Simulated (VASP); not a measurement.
# Sr7Zr8O23 (a cell with a defect) in VASP: single point with PBEsol

Aim: the single point of Sr7Zr8O23 (a cell with a defect) with PBEsol.

Everything below comes from runs of VASP 6.6.1. Logs are shortened: lines on timing, memory, paths and dates and some standing lists are left out, and cuts for length are marked.

## 1. The cell of the first run

The cell holds a defect, 38 atoms: a = 8.260 Å, b = 8.260 Å, c = 8.260 Å, α = 90.00°, β = 90.00°, γ = 90.00°.

## 2. Single point, PBEsol

File INCAR:

```
SYSTEM = Sr7Zr8O23
PREC = Accurate
ENCUT = 520
EDIFF = 1E-6
ISMEAR = -1
SIGMA = 0.05
LREAL = Auto
LASPH = .TRUE.
NELM = 120
ALGO = Normal
ISIF = 2
LWAVE = .FALSE.
LCHARG = .FALSE.
GGA = PS
NBANDS = 177
ISYM = 0
GGA_COMPAT = .FALSE.
```

File KPOINTS:

```
Automatic mesh
0
Gamma
  1 1 1
  0.25 0.25 0.25
```

File POSCAR:

```
Sr7Zr8O23
1.0
    8.2600000000      0.0000000000      0.0000000000
    0.0000000000      8.2600000000      0.0000000000
    0.0000000000      0.0000000000      8.2600000000
Sr Zr O
7 8 23
Direct
    0.0008650000      0.0019360000      0.9992750000
    0.9890910000      0.9888250000      0.4997100000
    0.9982530000      0.5119820000      0.0071210000
    0.9716310000      0.5164960000      0.5259700000
    0.5120600000      0.9977790000      0.9930520000
    0.5168910000      0.9715390000      0.4731370000
    0.5112080000      0.5122340000      0.9995900000
    0.2548730000      0.2498770000      0.2646170000
    0.2493440000      0.2558090000      0.7351520000
    0.2508240000      0.7471640000      0.2440380000
    0.2481000000      0.7566170000      0.7516670000
    0.7563900000      0.2479960000      0.2479760000
    0.7461870000      0.2514440000      0.7556180000
    0.7529750000      0.7419540000      0.2495390000
    0.7422660000      0.7528220000      0.7497700000
    0.2241470000      0.2282480000      0.4997850000
    0.1988660000      0.7496520000      0.9994710000
    0.2689580000      0.7941240000      0.4986660000
    0.7476630000      0.1980850000      0.9998890000
    0.7937230000      0.2679150000      0.5008520000
    0.7842760000      0.7824890000      0.9999790000
    0.7309170000      0.7305640000      0.4998470000
    0.0127720000      0.2639260000      0.2039120000
    0.0055110000      0.2340420000      0.7887600000
    0.0038230000      0.7115870000      0.2882760000
    0.9950130000      0.7780650000      0.7156100000
    0.5014780000      0.2096860000      0.2414200000
    0.4891830000      0.2751720000      0.8002100000
    0.5020490000      0.7752230000      0.2174190000
    0.4951820000      0.7441150000      0.8010470000
    0.2312310000      0.0046020000      0.2135420000
    0.2644560000      0.0142050000      0.7950810000
    0.2742720000      0.4878250000      0.1956470000
    0.2121210000      0.5029100000      0.7590850000
    0.7788570000      0.9942880000      0.2833160000
    0.7142980000      0.0033810000      0.7114490000
    0.7421970000      0.4944160000      0.1991550000
    0.7760080000      0.5019840000      0.7820190000
```

Potentials or basis: VASP PAW PBE potentials, release 64 (Sr_sv, Zr_sv, O).

The run is started by

```
$ cat potpaw_PBE.64/Sr_sv/POTCAR potpaw_PBE.64/Zr_sv/POTCAR potpaw_PBE.64/O/POTCAR > POTCAR
$ mpirun -np 1 vasp_std > vasp.out
```

OUTCAR:

```text
SYSTEM = Sr7Zr8O23
   PREC = Accurate
   ENCUT = 520
   EDIFF = 1E-6
   ISMEAR = -1
   LREAL = Auto
   LASPH = .TRUE.
   NELM = 120
   ISIF = 2
   GGA = PS
   ISYM = 0

 ion  position               nearest neighbor table
   1  0.001  0.002  0.999-  21 2.55  24 2.59  31 2.60  19 2.65  17 2.65  23 2.75  32 2.76  35 2.98
                            26 2.99  36 3.35  25 3.38  12 3.53  11 3.53  13 3.57  10 3.57  15 3.61
   2  0.989  0.989  0.500-  35 2.49  26 2.49  16 2.77  20 2.81  18 2.82  36 2.87  25 2.88  22 3.02
                            31 3.10  24 3.13  32 3.34  23 3.34  15 3.50  14 3.50  11 3.55  12 3.55
   3  0.998  0.512  0.007-  17 2.57  38 2.61  23 2.62  37 2.65  34 2.71  33 2.77  25 2.85  21 2.85
                            24 2.92  26 3.26  19 3.32  14 3.42  10 3.46  12 3.56  11 3.58  15 3.60
   4  0.972  0.516  0.526-  20 2.53  25 2.55  38 2.66  22 2.67  26 2.68  34 2.77  16 3.17  24 3.20
                            15 3.29  37 3.30  18 3.37  23 3.40  13 3.44  14 3.46  11 3.55   9 3.59
   5  0.512  0.998  0.993-  19 2.55  29 2.61  32 2.62  30 2.63  27 2.70  28 2.80  36 2.86  21 2.87
                            31 2.95  35 3.26  17 3.30  15 3.43  13 3.46  11 3.56  12 3.57  14 3.59
   6  0.517  0.972  0.473-  18 2.53  36 2.57  29 2.67  22 2.67  35 2.68  27 2.75  31 3.20  16 3.22
                            14 3.29  30 3.30  20 3.36  32 3.40  10 3.44  15 3.46  12 3.55   8 3.60
   7  0.511  0.512  1.000-  30 2.52  37 2.53  33 2.55  28 2.57  29 2.82  38 2.83  34 3.17  21 3.17
                            27 3.20  17 3.24  19 3.25  15 3.44  14 3.44  10 3.53  13 3.53  11 3.60
   8  0.255  0.250  0.265-  16 1.97  33 2.05  23 2.06  27 2.07  31 2.08   6 3.60   2 3.64   1 3.66
                             3 3.70   5 3.73   7 3.74   4 3.87   9 3.89
   9  0.249  0.256  0.735-  16 1.97  28 2.06  32 2.06  24 2.07  34 2.07   4 3.59   2 3.64   1 3.66
[... 10 lines left out ...]
                             7 3.44   4 3.46   2 3.50   5 3.59   1 3.62
  15  0.742  0.753  0.750-  22 2.07  30 2.09  36 2.11  38 2.11  21 2.11  26 2.12   4 3.29   5 3.43
                             7 3.44   6 3.46   2 3.50   3 3.60   1 3.61
  16  0.224  0.228  0.500-   8 1.97   9 1.97   2 2.77   4 3.17   6 3.22
  17  0.199  0.750  0.999-  10 2.07  11 2.09   3 2.57   1 2.65   7 3.24   5 3.30
  18  0.269  0.794  0.499-  11 2.12  10 2.14   6 2.53   2 2.82   4 3.37
  19  0.748  0.198  1.000-  13 2.07  12 2.09   5 2.55   1 2.65   7 3.25   3 3.32
  20  0.794  0.268  0.501-  12 2.12  13 2.15   4 2.53   2 2.81   6 3.36
  21  0.784  0.782  1.000-  14 2.10  15 2.11   1 2.55   3 2.85   5 2.87   7 3.17
  22  0.731  0.731  0.500-  15 2.07  14 2.08   4 2.67   6 2.67   2 3.02
  23  0.013  0.264  0.204-   8 2.06  12 2.15   3 2.62   1 2.75   2 3.34   4 3.40
  24  0.006  0.234  0.789-   9 2.07  13 2.16   1 2.59   3 2.92   2 3.13   4 3.20
  25  0.004  0.712  0.288-  10 2.09  14 2.11   4 2.55   3 2.85   2 2.88   1 3.38
  26  0.995  0.778  0.716-  15 2.12  11 2.12   2 2.49   4 2.68   1 2.99   3 3.26
  27  0.501  0.210  0.241-   8 2.07  12 2.13   5 2.70   6 2.75   7 3.20
  28  0.489  0.275  0.800-   9 2.06  13 2.16   7 2.57   5 2.80
  29  0.502  0.775  0.217-  10 2.10  14 2.11   5 2.61   6 2.67   7 2.82
  30  0.495  0.744  0.801-  11 2.08  15 2.09   7 2.52   5 2.63   6 3.30
  31  0.231  0.005  0.214-   8 2.08  10 2.15   1 2.60   5 2.95   2 3.10   6 3.20
  32  0.264  0.014  0.795-   9 2.06  11 2.16   5 2.62   1 2.76   2 3.34   6 3.40
  33  0.274  0.488  0.196-   8 2.05  10 2.19   7 2.55   3 2.77
  34  0.212  0.503  0.759-   9 2.07  11 2.12   3 2.71   4 2.77   7 3.17
  35  0.779  0.994  0.283-  14 2.11  12 2.12   2 2.49   6 2.68   1 2.98   5 3.26
  36  0.714  0.003  0.711-  13 2.10  15 2.11   6 2.57   5 2.86   2 2.87   1 3.35
  37  0.742  0.494  0.199-  12 2.08  14 2.09   7 2.53   3 2.65   4 3.30
  38  0.776  0.502  0.782-  13 2.10  15 2.11   3 2.61   4 2.66   7 2.83

IMPORTANT INFORMATION: All symmetrisations will be switched off!
NOSYMM: (Re-)initialisation of all symmetry stuff for point group C_1.

----------------------------------------------------------------------------------------

                                     Primitive cell

  volume of cell :     563.5600

  direct lattice vectors                    reciprocal lattice vectors
     8.260000000  0.000000000  0.000000000     0.121065375  0.000000000  0.000000000
     0.000000000  8.260000000  0.000000000     0.000000000  0.121065375  0.000000000
     0.000000000  0.000000000  8.260000000     0.000000000  0.000000000  0.121065375

  length of vectors
     8.260000000  8.260000000  8.260000000     0.121065375  0.121065375  0.121065375

  position of ions in fractional coordinates (direct lattice)
     0.000865000  0.001936000  0.999275000
     0.989091000  0.988825000  0.499710000
     0.998253000  0.511982000  0.007121000
     0.971631000  0.516496000  0.525970000
     0.512060000  0.997779000  0.993052000
     0.516891000  0.971539000  0.473137000
[... 30 lines left out ...]
     0.742197000  0.494416000  0.199155000
     0.776008000  0.501984000  0.782019000

  ion indices of the primitive-cell ions
   primitive index   ion index
                 1           1
                 2           2
                 3           3
                 4           4
                 5           5
                 6           6
[... 30 lines left out ...]
                37          37
                38          38

----------------------------------------------------------------------------------------

 KPOINTS: Automatic mesh

Automatic generation of k-mesh.
 Grid dimensions read from file:
 generate k-points for:    1    1    1

 Generating k-lattice:

  Cartesian coordinates                     Fractional coordinates (reciprocal lattice)
     0.121065375  0.000000000  0.000000000     1.000000000  0.000000000  0.000000000
     0.000000000  0.121065375  0.000000000     0.000000000  1.000000000  0.000000000
     0.000000000  0.000000000  0.121065375     0.000000000  0.000000000  1.000000000

  Length of vectors
     0.121065375  0.121065375  0.121065375

  Shift w.r.t. Gamma in fractional coordinates (k-lattice)
     0.250000000  0.250000000  0.250000000

 Subroutine IBZKPT returns following result:
 ===========================================

 Found      4 irreducible k-points:

 Following reciprocal coordinates:
            Coordinates               Weight
  0.250000  0.250000  0.250000      2.000000
 -0.250000  0.250000  0.250000      2.000000
 -0.250000 -0.250000  0.250000      2.000000
  0.250000 -0.250000  0.250000      2.000000
   k-points           NKPTS =      4   k-points in BZ     NKDIM =      4   number of bands    NBANDS=    177
   number of dos      NEDOS =    301   number of ions     NIONS =     38
   total plane-waves  NPLWV = 262144
   dimension x,y,z NGX =    64 NGY =   64 NGZ =   64
   dimension x,y,z NGXF=   128 NGYF=  128 NGZF=  128
   ions per type =               7   8  23
   NGX,Y,Z   is equivalent  to a cutoff of  12.88, 12.88, 12.88 a.u.
   NGXF,Y,Z  is equivalent  to a cutoff of  25.76, 25.76, 25.76 a.u.
 SYSTEM =  Sr7Zr8O23
   PREC   = accura    normal or accurate (medium, high low for compatibility)
   ISTART =      0    job   : 0-new  1-cont  2-samecut
   ICHARG =      2    charge: 1-file 2-atom 10-const
   ISPIN  =      1    spin polarized calculation?
   LNONCOLLINEAR =      F non collinear calculations
   LSORBIT =      F    spin-orbit coupling
   LASPH  =      T    aspherical Exc in radial PAW
   ENCUT  =  520.0 eV  38.22 Ry    6.18 a.u.  15.36 15.36 15.36*2*pi/ulx,y,z
   NELM   =    120;   NELMIN=  2; NELMDL= -5     # of ELM steps
   EDIFF  = 0.1E-05   stopping-criterion for ELM
   LREAL  =      T    real-space projection
   EDIFFG = 0.1E-04   stopping-criterion for IOM
   NSW    =      0    number of steps for IOM
   IBRION =     -1    ionic relax: 0-MD 1-quasi-New 2-CG
   NFREE  =      0    steps in history (QN), initial steepest desc. (CG)
   ISIF   =      2    stress and relaxation
   ISYM   =      0    0-nonsym 1-usesym 2-fastsym
   POTIM  = 0.5000    time-step for ionic-motion
   TEBEG  =    0.0;   TEEND  =   0.0 temperature during run
   PSTRESS=    0.0 pullay stress
   NELECT =     304.0000    total number of electrons
   NUPDOWN=      -1.0000    fix difference up-down
   EMIN   =  10.00;   EMAX   =-10.00  energy-range for DOS
   EFERMI =   0.00;   METHOD = LEGACY
   ISMEAR =    -1;   SIGMA  =   0.05  broadening in eV -4-tet -1-fermi 0-gaus
   EFERMI_NEDOS =   21; number of points for ismear=-14 and -15
   IALGO  =     38    algorithm
   IMIX   =      4    mixing-type and parameters
     AMIX     =   0.40;   BMIX     =  1.00
     AMIX_MAG =   1.60;   BMIX_MAG =  1.00
  volume/ion in A,a.u.               =      14.83       100.08
  Fermi-wavevector in a.u.,A,eV,Ry     =   1.332660  2.518362 24.163706  1.775982
  Thomas-Fermi vector in A             =   2.461578
   LORBIT       =      0    0 simple, 1 ext, 2 COOP (PROOUT), +10 PAW based schemes
   GGA     = PS    functional components
   LHFCALC =     F    Hartree Fock is set to
   AEXX    =    0.0000 exact exchange contribution
   IVDW    =     0    specifies the selected vdW correction
   LEPSILON=     F    determine dielectric tensor
   LRPA    =     F    only Hartree local field effects (RPA)
 non-spin polarized calculation
  energy-cutoff  :      520.00
  volume of cell :      563.56
 maximum number of plane-waves:     15180
 NGX is ok and might be reduce to    64
   NGX = 31   NGY = 31   NGZ = 31

 number of electron     303.9999999 magnetization

 Free energy of the ion-electron system (eV)
  ---------------------------------------------------
  ext. energy  EPLUGINS =         0.00000000
  ---------------------------------------------------
  free energy    TOTEN  =      -330.96286593 eV

  energy without entropy =     -330.96286593  energy(sigma->0) =     -330.96286593

 E-fermi :   4.2103     XC(G=0): -10.4878

 val. band max:        2.9301903943   @ k =  -0.2500   0.2500   0.2500
 cond. band min:       6.3119088746   @ k =  -0.2500  -0.2500   0.2500
 fundamental gap:      3.3817184802
 Fermi energy:         4.2103396532

 k-point     1 :       0.2500    0.2500    0.2500
  band No.  band energies     occupation
      1     -44.2117      2.00000
      2     -44.1979      2.00000
      3     -44.0604      2.00000
      4     -44.0439      2.00000
      5     -43.9585      2.00000
      6     -43.9490      2.00000
[... 657 lines left out ...]
    163       8.1063      0.00000
    164       8.1942      0.00000
 [bands above 164 left out]

------------------------ aborting loop because EDIFF is reached ----------------------------------------

  FORCE on cell =-STRESS in cart. coord.  units (eV):
  Direction    XX          YY          ZZ          XY          YZ          ZX
  --------------------------------------------------------------------------------------
  -------------------------------------------------------------------------------------
  Total      -14.3558869    -14.0547397    -10.0328486     -0.1720632      0.0389269     -0.2379429
  in kB      -40.8131831    -39.9570343    -28.5229669     -0.4891683      0.1106676     -0.6764617
  external PRESSURE =     -36.4310614 kB  Pullay stress =       0.0000000 kB

 VOLUME and BASIS-vectors are now :
 -----------------------------------------------------------------------------
  energy-cutoff  :      520.00
  volume of cell :      563.56
      direct lattice vectors                 reciprocal lattice vectors
     8.260000000  0.000000000  0.000000000     0.121065375  0.000000000  0.000000000
     0.000000000  8.260000000  0.000000000     0.000000000  0.121065375  0.000000000
     0.000000000  0.000000000  8.260000000     0.000000000  0.000000000  0.121065375

 POSITION                                       TOTAL-FORCE (eV/Angst)
 -----------------------------------------------------------------------------------
      0.00714      0.01599      8.25401         0.004743     -0.012126      0.012896
      8.16989      8.16769      4.12760         0.018956      0.035509     -0.006040
      8.24557      4.22897      0.05882        -0.000502     -0.011058     -0.034514
      8.02567      4.26626      4.34451         0.021610     -0.023487      0.015128
      4.22962      8.24165      8.20261        -0.022994      0.006064     -0.002791
      4.26952      8.02491      3.90811         0.007514      0.020848      0.027984
[... 30 lines left out ...]
      6.13055      4.08388      1.64502         0.019047      0.013134      0.018793
      6.40983      4.14639      6.45948        -0.024986      0.002084     -0.001449
 -----------------------------------------------------------------------------------
    total drift:                                0.001880     -0.018262     -0.000193

  FREE ENERGIE OF THE ION-ELECTRON SYSTEM (eV)
  ---------------------------------------------------
  free  energy   TOTEN  =      -330.9628659284 eV

  energy  without entropy=     -330.9628659284  energy(sigma->0) =     -330.96286593
```

It took 32 min on 1 thread of Intel Xeon 8259CL, shared host; peak memory 0.72 GiB.

What came out:

```yaml
Free_energy: -330.9629 eV
Pressure: -3.6 GPa
Largest_force: 0.051 eV/Å
Band_gap_on_the_k_mesh: 3.38 eV
```

Forces in eV/Å, atoms in the order of the input:
```
Sr   0.005 -0.012  0.013
Sr   0.019  0.036 -0.006
Sr  -0.001 -0.011 -0.035
Sr   0.022 -0.023  0.015
Sr  -0.023  0.006 -0.003
Sr   0.008  0.021  0.028
Sr  -0.003 -0.020 -0.014
Zr   0.006 -0.002 -0.043
Zr   0.040  0.030  0.001
Zr   0.023 -0.028  0.000
Zr   0.026  0.012 -0.021
Zr  -0.032  0.002  0.001
Zr   0.013  0.006 -0.024
Zr  -0.008 -0.031  0.013
Zr   0.004 -0.019  0.009
O   -0.014 -0.006  0.006
O   -0.001  0.008  0.017
O   -0.021 -0.016 -0.002
O    0.023  0.013  0.026
O   -0.003 -0.003 -0.001
O   -0.011  0.011 -0.014
O   -0.006 -0.004 -0.020
O   -0.003  0.000 -0.001
O   -0.049 -0.011  0.003
O   -0.009  0.010 -0.005
O    0.010  0.004  0.016
O    0.033  0.005  0.011
O   -0.003 -0.013  0.016
O   -0.019  0.000 -0.007
O    0.004 -0.007 -0.028
O    0.007  0.000 -0.011
O   -0.014 -0.034  0.007
O   -0.004  0.035  0.037
O   -0.001  0.006  0.011
O   -0.017 -0.002 -0.015
O    0.006  0.023  0.005
O    0.019  0.013  0.019
O   -0.025  0.002 -0.001
```

Stress tensor (GPa, compression positive):
```
-4.08 -0.05 -0.07
-0.05 -4.00  0.01
-0.07  0.01 -2.85
```

Caveat: the PAW data sets were made with another functional, which shifts forces and pressure a little.
